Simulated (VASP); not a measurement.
These are vdW-DF-cx, VASP's PBE PAW potentials (set 64) (plane waves; VASP 6.6.1) values and carry that method's errors.

A VASP calculation is set up with these files.

### POSCAR
```
TlBr
1
    3.9900000000     0.0000000000     0.0000000000
    0.0000000000     3.9900000000     0.0000000000
    0.0000000000     0.0000000000     3.9900000000
Tl Br
1 1
Direct
  0.0000000000   0.0000000000   0.0000000000
  0.5000000000   0.5000000000   0.5000000000
```

### KPOINTS
```
Regular mesh
0
G
 6 6 6
```

INCAR:
```
SYSTEM = TlBr
PREC = Accurate
ENCUT = 520
EDIFF = 1E-6
NELM = 100
ALGO = Normal
LREAL = .FALSE.
LASPH = .TRUE.
ISMEAR = 0
SIGMA = 0.05
GGA = CX
LUSE_VDW = .TRUE.
AGGAC = 0.0
LMAXMIX = 4
LWAVE = .FALSE.
LCHARG = .FALSE.
IBRION = 2
ISIF = 3
NSW = 60
EDIFFG = -0.01
```

POTCAR, in this order: Tl_d Br (PBE.64 set). Program: vasp_std.

What VASP printed:

File OSZICAR:
```
       N       E                     dE             d eps       ncg     rms          rms(c)
DAV:   1     0.977812655466E+02    0.97781E+02   -0.98385E+03   600   0.123E+03
DAV:   2     0.304777492301E+01   -0.94733E+02   -0.92272E+02   668   0.242E+02
DAV:   3    -0.105000653605E+01   -0.40978E+01   -0.40874E+01   620   0.435E+01
DAV:   4    -0.107557956629E+01   -0.25573E-01   -0.25569E-01   650   0.410E+00
DAV:   5    -0.107577946011E+01   -0.19989E-03   -0.19989E-03   656   0.375E-01    0.264E+00
DAV:   6    -0.847767352690E+00    0.22801E+00   -0.41325E-01   628   0.366E+00    0.154E+00
DAV:   7    -0.826550919400E+00    0.21216E-01   -0.12867E-01   590   0.180E+00    0.839E-01
DAV:   8    -0.827912968512E+00   -0.13620E-02   -0.16619E-02   584   0.968E-01    0.134E-01
DAV:   9    -0.827787893568E+00    0.12507E-03   -0.11788E-03   676   0.208E-01    0.702E-02
DAV:  10    -0.827960304641E+00   -0.17241E-03   -0.35914E-04   560   0.115E-01    0.180E-02
DAV:  11    -0.827959998099E+00    0.30654E-06   -0.27380E-05   614   0.403E-02    0.516E-03
DAV:  12    -0.827960928678E+00   -0.93058E-06   -0.25266E-06   562   0.109E-02
   1 F= -.82796093E+00 E0= -.82796093E+00  d E =-.827961E+00
       N       E                     dE             d eps       ncg     rms          rms(c)
DAV:   1    -0.102553239407E+01   -0.19757E+00   -0.35949E+00   560   0.159E+01    0.242E+00
DAV:   2    -0.861002247517E+00    0.16453E+00   -0.34070E-01   560   0.469E+00    0.787E-01
DAV:   3    -0.837661319415E+00    0.23341E-01   -0.90045E-02   560   0.242E+00    0.530E-01
DAV:   4    -0.837266239013E+00    0.39508E-03   -0.21428E-03   566   0.352E-01    0.470E-02
DAV:   5    -0.837217135753E+00    0.49103E-04   -0.34651E-04   590   0.145E-01    0.347E-02
DAV:   6    -0.837217469384E+00   -0.33363E-06   -0.13560E-05   590   0.310E-02    0.856E-03
DAV:   7    -0.837217223697E+00    0.24569E-06   -0.50414E-07   310   0.493E-03
   2 F= -.83721722E+00 E0= -.83721722E+00  d E =-.925630E-02
       N       E                     dE             d eps       ncg     rms          rms(c)
DAV:   1    -0.871596159654E+00   -0.34379E-01   -0.64007E-01   560   0.676E+00    0.103E+00
DAV:   2    -0.842601766438E+00    0.28994E-01   -0.58541E-02   560   0.195E+00    0.336E-01
DAV:   3    -0.838366647497E+00    0.42351E-02   -0.16114E-02   560   0.103E+00    0.235E-01
DAV:   4    -0.838299566250E+00    0.67081E-04   -0.37751E-04   566   0.149E-01    0.210E-02
DAV:   5    -0.838289048194E+00    0.10518E-04   -0.82399E-05   584   0.717E-02    0.137E-02
DAV:   6    -0.838288370109E+00    0.67809E-06   -0.31700E-06   552   0.156E-02
   3 F= -.83828837E+00 E0= -.83828837E+00  d E =-.103274E-01
```

OUTCAR:
```
------------------------ aborting loop because EDIFF is reached ----------------------------------------
  FORCE on cell =-STRESS in cart. coord.  units (eV):
  Direction    XX          YY          ZZ          XY          YZ          ZX
  --------------------------------------------------------------------------------------
  Total       -0.0112552     -0.0112552     -0.0112552      0.0000000      0.0000000     -0.0000000
  in kB       -0.2969565     -0.2969565     -0.2969565      0.0000000      0.0000000     -0.0000000
  external PRESSURE =      -0.2969565 kB  Pullay stress =       0.0000000 kB
  volume of cell :       60.73
      direct lattice vectors                 reciprocal lattice vectors
     3.930582097  0.000000000 -0.000000000     0.254415243 -0.000000000 -0.000000000
     0.000000000  3.930582097 -0.000000000     0.000000000  0.254415243  0.000000000
     0.000000000 -0.000000000  3.930582097     0.000000000  0.000000000  0.254415243
  FREE ENERGIE OF THE ION-ELECTRON SYSTEM (eV)
  ---------------------------------------------------
  free  energy   TOTEN  =        -0.8382883701 eV

  energy  without entropy=       -0.8382883701  energy(sigma->0) =       -0.83828837

 reached required accuracy - stopping structural energy minimisation
```
(Selected blocks of OUTCAR.)

**CONTCAR**
```
TlBr
   1.00000000000000
     3.9305820969219862    0.0000000000000000   -0.0000000000000000
     0.0000000000000000    3.9305820969219862   -0.0000000000000000
     0.0000000000000000   -0.0000000000000000    3.9305820969219862
  Tl              Br
     1     1
Direct
     0.0000000000000000    0.0000000000000000    0.0000000000000000
     0.5000000000000000    0.5000000000000000    0.5000000000000000
```

Energy and stress use the plane-wave basis of the starting cell.

The compound is TlBr in the CsCl type structure. This run relaxes it. Symmetry was kept, so distortions that lower it aren't found.
